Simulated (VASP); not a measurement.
# MgSnSb2 (P-4m2) in VASP: single point with PBE

Aim: the single point of MgSnSb2 with PBE.

Everything below comes from runs of VASP 6.6.1. Logs are shortened: lines on timing, memory, paths and dates and some standing lists are left out, and cuts for length are marked.

### Step 1. The cell of the first run

It takes space group P-4m2 (No. 115, tetragonal). Conventional cell: a = 4.722 Å, b = 4.722 Å, c = 13.009 Å, α = 90.00°, β = 90.00°, γ = 90.00°. Within 3.7 Å of Mg (site symmetry 2mm) lie 4 Sb at 2.78 to 2.87 Å. Sb (site symmetry -4m2) has 4 Mg at 2.78 Å within 3.7 Å. Sb (site symmetry 2mm) has 2 Mg at 2.87 Å and 2 Sn at 2.88 Å within 3.8 Å. Within 3.9 Å of Sb (site symmetry -4m2) lie 4 Sn at 2.94 Å. Within 3.8 Å of Sn (site symmetry 2mm) lie 4 Sb at 2.88 to 2.94 Å.

### Step 2. Single point, PBE

Input file INCAR:

```
ALGO = Normal
EDIFF = 1E-6
ENCUT = 520
GGA = PE
ISIF = 2
ISMEAR = -1
LASPH = True
LCHARG = False
LREAL = False
LWAVE = False
NBANDS = 36
NELM = 80
PREC = Accurate
SIGMA = 0.02
```

Input file KPOINTS:

```
k-points
0
Gamma
  6 6 2
```

Input file POSCAR:

```
MgSnSb2
1.0
    4.7217006293      0.0000000000      0.0000000000
    0.0000000000      4.7217006293      0.0000000000
    0.0000000000      0.0000000000     13.0085660373
Mg Sb Sn
2 4 2
Direct
    0.5000000000      0.0000000000      0.8867977097
    0.0000000000      0.5000000000      0.1132022903
    0.5000000000      0.5000000000      0.0000000000
    0.0000000000      0.0000000000      0.2390498866
    0.5000000000      0.5000000000      0.5000000000
    0.0000000000      0.0000000000      0.7609501134
    0.5000000000      0.0000000000      0.3651831703
    0.0000000000      0.5000000000      0.6348168297
```

Potentials or basis: VASP PAW PBE potentials, release 64 (Mg, Sb, Sn_d).

The run is started by

```sh
> cat potpaw_PBE.64/Mg/POTCAR potpaw_PBE.64/Sb/POTCAR potpaw_PBE.64/Sn_d/POTCAR > POTCAR
> mpirun -np 1 vasp_std > vasp.out
```

OUTCAR:

```text
EDIFF = 1E-6
   ENCUT = 520
   GGA = PE
   ISIF = 2
   ISMEAR = -1
   LASPH = True
   LREAL = False
   NELM = 80
   PREC = Accurate

 ion  position               nearest neighbor table
   1  0.500  0.000  0.887-   3 2.78   3 2.78   6 2.87   6 2.87
   2  0.000  0.500  0.113-   3 2.78   3 2.78   4 2.87   4 2.87
   3  0.500  0.500  0.000-   1 2.78   2 2.78   1 2.78   2 2.78
   4  0.000  0.000  0.239-   2 2.87   2 2.87   7 2.88   7 2.88
   5  0.500  0.500  0.500-   7 2.94   8 2.94   7 2.94   8 2.94
   6  0.000  0.000  0.761-   1 2.87   1 2.87   8 2.88   8 2.88
   7  0.500  0.000  0.365-   4 2.88   4 2.88   5 2.94   5 2.94
   8  0.000  0.500  0.635-   6 2.88   6 2.88   5 2.94   5 2.94

  LATTYP: Found a simple tetragonal cell.
 ALAT       =     4.7217006293
 C/A-ratio  =     2.7550594709

  Lattice vectors:

 A1 = (   4.7217006293,   0.0000000000,   0.0000000000)
 A2 = (   0.0000000000,   4.7217006293,   0.0000000000)
 A3 = (   0.0000000000,   0.0000000000,  13.0085660373)

Analysis of symmetry for initial positions (statically):
=====================================================================
 Subroutine PRICEL returns:
 Original cell was already a primitive cell.

 Routine SETGRP: Setting up the symmetry group for a
 simple tetragonal supercell.

 Subroutine GETGRP returns: Found  8 space group operations
 (whereof  8 operations were pure point group operations)
 out of a pool of 16 trial point group operations.

The static configuration has the point symmetry D_2d.

Analysis of symmetry for dynamics (positions and initial velocities):
=====================================================================
 Subroutine PRICEL returns:
 Original cell was already a primitive cell.

 Routine SETGRP: Setting up the symmetry group for a
 simple tetragonal supercell.

 Subroutine GETGRP returns: Found  8 space group operations
 (whereof  8 operations were pure point group operations)
 out of a pool of 16 trial point group operations.

The dynamic configuration has the point symmetry D_2d.

 Subroutine INISYM returns: Found  8 space group operations
 (whereof  8 operations are pure point group operations),
 and found     1 'primitive' translations

----------------------------------------------------------------------------------------

                                     Primitive cell

  volume of cell :     290.0189

  direct lattice vectors                    reciprocal lattice vectors
     4.721700629  0.000000000  0.000000000     0.211788099  0.000000000  0.000000000
     0.000000000  4.721700629  0.000000000     0.000000000  0.211788099  0.000000000
     0.000000000  0.000000000 13.008566037     0.000000000  0.000000000  0.076872424

  length of vectors
     4.721700629  4.721700629 13.008566037     0.211788099  0.211788099  0.076872424

  position of ions in fractional coordinates (direct lattice)
     0.500000000  0.000000000  0.886797710
     0.000000000  0.500000000  0.113202290
     0.500000000  0.500000000  0.000000000
     0.000000000  0.000000000  0.239049887
     0.500000000  0.500000000  0.500000000
     0.000000000  0.000000000  0.760950113
     0.500000000  0.000000000  0.365183170
     0.000000000  0.500000000  0.634816830

  ion indices of the primitive-cell ions
   primitive index   ion index
                 1           1
                 2           2
                 3           3
                 4           4
                 5           5
                 6           6
                 7           7
                 8           8

----------------------------------------------------------------------------------------

 KPOINTS: k-points

Automatic generation of k-mesh.
 Grid dimensions read from file:
 generate k-points for:    6    6    2

 Generating k-lattice:

  Cartesian coordinates                     Fractional coordinates (reciprocal lattice)
     0.035298016  0.000000000  0.000000000     0.166666667  0.000000000  0.000000000
     0.000000000  0.035298016  0.000000000     0.000000000  0.166666667  0.000000000
     0.000000000  0.000000000  0.038436212     0.000000000  0.000000000  0.500000000

  Length of vectors
     0.035298016  0.035298016  0.038436212

  Shift w.r.t. Gamma in fractional coordinates (k-lattice)
     0.000000000  0.000000000  0.000000000

 Subroutine IBZKPT returns following result:
 ===========================================

 Found     20 irreducible k-points:

 Following reciprocal coordinates:
            Coordinates               Weight
  0.000000  0.000000  0.000000      1.000000
  0.166667  0.000000  0.000000      4.000000
  0.333333  0.000000  0.000000      4.000000
  0.500000  0.000000  0.000000      2.000000
  0.166667  0.166667  0.000000      4.000000
  0.333333  0.166667  0.000000      8.000000
[... 12 lines left out ...]
  0.500000  0.333333  0.500000      4.000000
  0.500000  0.500000  0.500000      1.000000
   k-points           NKPTS =     20   k-points in BZ     NKDIM =     20   number of bands    NBANDS=     36
   number of dos      NEDOS =    301   number of ions     NIONS =      8
   total plane-waves  NPLWV = 127008
   dimension x,y,z NGX =    36 NGY =   36 NGZ =   98
   dimension x,y,z NGXF=    72 NGYF=   72 NGZF=  196
   ions per type =               2   4   2
   NGX,Y,Z   is equivalent  to a cutoff of  12.68, 12.68, 12.52 a.u.
   NGXF,Y,Z  is equivalent  to a cutoff of  25.35, 25.35, 25.05 a.u.
 SYSTEM =  unknown system
   PREC   = accura    normal or accurate (medium, high low for compatibility)
   ISTART =      0    job   : 0-new  1-cont  2-samecut
   ICHARG =      2    charge: 1-file 2-atom 10-const
   ISPIN  =      1    spin polarized calculation?
   LNONCOLLINEAR =      F non collinear calculations
   LSORBIT =      F    spin-orbit coupling
   LASPH  =      T    aspherical Exc in radial PAW
   ENCUT  =  520.0 eV  38.22 Ry    6.18 a.u.   8.78  8.78 24.19*2*pi/ulx,y,z
   NELM   =     80;   NELMIN=  2; NELMDL= -5     # of ELM steps
   EDIFF  = 0.1E-05   stopping-criterion for ELM
   LREAL  =      F    real-space projection
   EDIFFG = 0.1E-04   stopping-criterion for IOM
   NSW    =      0    number of steps for IOM
   IBRION =     -1    ionic relax: 0-MD 1-quasi-New 2-CG
   NFREE  =      0    steps in history (QN), initial steepest desc. (CG)
   ISIF   =      2    stress and relaxation
   ISYM   =      2    0-nonsym 1-usesym 2-fastsym
   POTIM  = 0.5000    time-step for ionic-motion
   TEBEG  =    0.0;   TEEND  =   0.0 temperature during run
   PSTRESS=    0.0 pullay stress
   NELECT =      52.0000    total number of electrons
   NUPDOWN=      -1.0000    fix difference up-down
   EMIN   =  10.00;   EMAX   =-10.00  energy-range for DOS
   EFERMI =   0.00;   METHOD = LEGACY
   ISMEAR =    -1;   SIGMA  =   0.02  broadening in eV -4-tet -1-fermi 0-gaus
   EFERMI_NEDOS =   21; number of points for ismear=-14 and -15
   IALGO  =     38    algorithm
   IMIX   =      4    mixing-type and parameters
     AMIX     =   0.40;   BMIX     =  1.00
     AMIX_MAG =   1.60;   BMIX_MAG =  1.00
  volume/ion in A,a.u.               =      36.25       244.64
  Fermi-wavevector in a.u.,A,eV,Ry     =   0.923139  1.744480 11.594693  0.852186
  Thomas-Fermi vector in A             =   2.048743
   LORBIT       =      0    0 simple, 1 ext, 2 COOP (PROOUT), +10 PAW based schemes
   GGA     = PE    functional components
   LHFCALC =     F    Hartree Fock is set to
   AEXX    =    0.0000 exact exchange contribution
   IVDW    =     0    specifies the selected vdW correction
   LEPSILON=     F    determine dielectric tensor
   LRPA    =     F    only Hartree local field effects (RPA)
 non-spin polarized calculation
  energy-cutoff  :      520.00
  volume of cell :      290.02
 maximum number of plane-waves:      7872
 NGX is ok and might be reduce to    36
   NGX = 17   NGY = 17   NGZ = 49

 number of electron      51.9999985 magnetization

 Free energy of the ion-electron system (eV)
  ---------------------------------------------------
  ext. energy  EPLUGINS =         0.00000000
  ---------------------------------------------------
  free energy    TOTEN  =       -27.58960014 eV

  energy without entropy =      -27.58433377  energy(sigma->0) =      -27.58696696

 E-fermi :   3.6499     XC(G=0):  -8.1050

 val. band max:        3.6292325257   @ k =   0.3333   0.0000   0.0000
 cond. band min:       3.6769285555   @ k =   0.1667   0.0000   0.0000
 fundamental gap:      0.0476960297
 Fermi energy:         3.6498882851

 k-point     1 :       0.0000    0.0000    0.0000
  band No.  band energies     occupation
      1     -18.2646      2.00000
      2     -18.2643      2.00000
      3     -18.2643      2.00000
      4     -18.2641      2.00000
      5     -18.2259      2.00000
      6     -18.2259      2.00000
[... 28 lines left out ...]
     35       6.8548      0.00000
     36       7.6269      0.00000

 k-point     2 :       0.1667    0.0000    0.0000
  band No.  band energies     occupation
      1     -18.2663      2.00000
      2     -18.2643      2.00000
      3     -18.2638      2.00000
      4     -18.2622      2.00000
      5     -18.2272      2.00000
      6     -18.2259      2.00000
[... 28 lines left out ...]
     35       7.5157      0.00000
     36       7.5622      0.00000

 k-point     3 :       0.3333    0.0000    0.0000
  band No.  band energies     occupation
      1     -18.2683      2.00000
      2     -18.2641      2.00000
      3     -18.2630      2.00000
      4     -18.2596      2.00000
      5     -18.2296      2.00000
      6     -18.2258      2.00000
[... 28 lines left out ...]
     35       7.0497      0.00000
     36       7.9842      0.00000
[... 586 lines left out ...]
 k-point    19 :       0.5000    0.3333    0.5000
  band No.  band energies     occupation
      1     -18.2731      2.00000
      2     -18.2631      2.00000
      3     -18.2582      2.00000
      4     -18.2573      2.00000
      5     -18.2312      2.00000
      6     -18.2288      2.00000
[... 28 lines left out ...]
     35       8.3918      0.00000
     36       8.5600      0.00000

 k-point    20 :       0.5000    0.5000    0.5000
  band No.  band energies     occupation
      1     -18.2742      2.00000
      2     -18.2628      2.00000
      3     -18.2570      2.00000
      4     -18.2570      2.00000
      5     -18.2317      2.00000
      6     -18.2293      2.00000
[... 28 lines left out ...]
     35       8.9863      0.00000
     36       9.5027      0.00000

------------------------ aborting loop because EDIFF is reached ----------------------------------------

  FORCE on cell =-STRESS in cart. coord.  units (eV):
  Direction    XX          YY          ZZ          XY          YZ          ZX
  --------------------------------------------------------------------------------------
  -------------------------------------------------------------------------------------
  Total        0.1634624      0.1634624      0.1415770      0.0000000      0.0000000      0.0000000
  in kB        0.9030297      0.9030297      0.7821263      0.0000000      0.0000000      0.0000000
  external PRESSURE =       0.8627286 kB  Pullay stress =       0.0000000 kB

 VOLUME and BASIS-vectors are now :
 -----------------------------------------------------------------------------
  energy-cutoff  :      520.00
  volume of cell :      290.02
      direct lattice vectors                 reciprocal lattice vectors
     4.721700629  0.000000000  0.000000000     0.211788099  0.000000000  0.000000000
     0.000000000  4.721700629  0.000000000     0.000000000  0.211788099  0.000000000
     0.000000000  0.000000000 13.008566037     0.000000000  0.000000000  0.076872424

 POSITION                                       TOTAL-FORCE (eV/Angst)
 -----------------------------------------------------------------------------------
      2.36085      0.00000     11.53597        -0.000000     -0.000000     -0.017056
      0.00000      2.36085      1.47260        -0.000000     -0.000000      0.017056
      2.36085      2.36085      0.00000        -0.000000     -0.000000      0.000000
      0.00000      0.00000      3.10970        -0.000000     -0.000000     -0.017499
      2.36085      2.36085      6.50428        -0.000000      0.000000      0.000000
      0.00000      0.00000      9.89887        -0.000000     -0.000000      0.017499
      2.36085      0.00000      4.75051         0.000000     -0.000000      0.014364
      0.00000      2.36085      8.25806        -0.000000     -0.000000     -0.014364
 -----------------------------------------------------------------------------------
    total drift:                                0.000000     -0.000000      0.000000

  FREE ENERGIE OF THE ION-ELECTRON SYSTEM (eV)
  ---------------------------------------------------
  free  energy   TOTEN  =       -27.5896001388 eV

  energy  without entropy=      -27.5843337716  energy(sigma->0) =      -27.58696696
```

It took 3 min on 1 thread of AMD EPYC 7R13 (Zen 3), shared host; peak memory 0.44 GiB.

Results:

```
Free energy            : -27.5896 eV
Pressure               : 0.1 GPa
Largest force          : 0.017 eV/Å
Band gap on the k mesh : zero (bands 26 and 27 overlap by 0.09 eV)
```

Forces on the atoms (eV/Å):
```
Mg   0.000  0.000 -0.017
Mg   0.000  0.000  0.017
Sb   0.000  0.000  0.000
Sb   0.000  0.000 -0.017
Sb   0.000  0.000  0.000
Sb   0.000  0.000  0.017
Sn   0.000  0.000  0.014
Sn   0.000  0.000 -0.014
```

Caveat: semilocal functionals underestimate gaps, and a narrow one can read as zero; spin-orbit coupling is left out, which moves the levels of the heavy elements.

The gap in the log of VASP goes by the Fermi energy; the results here count the filled bands.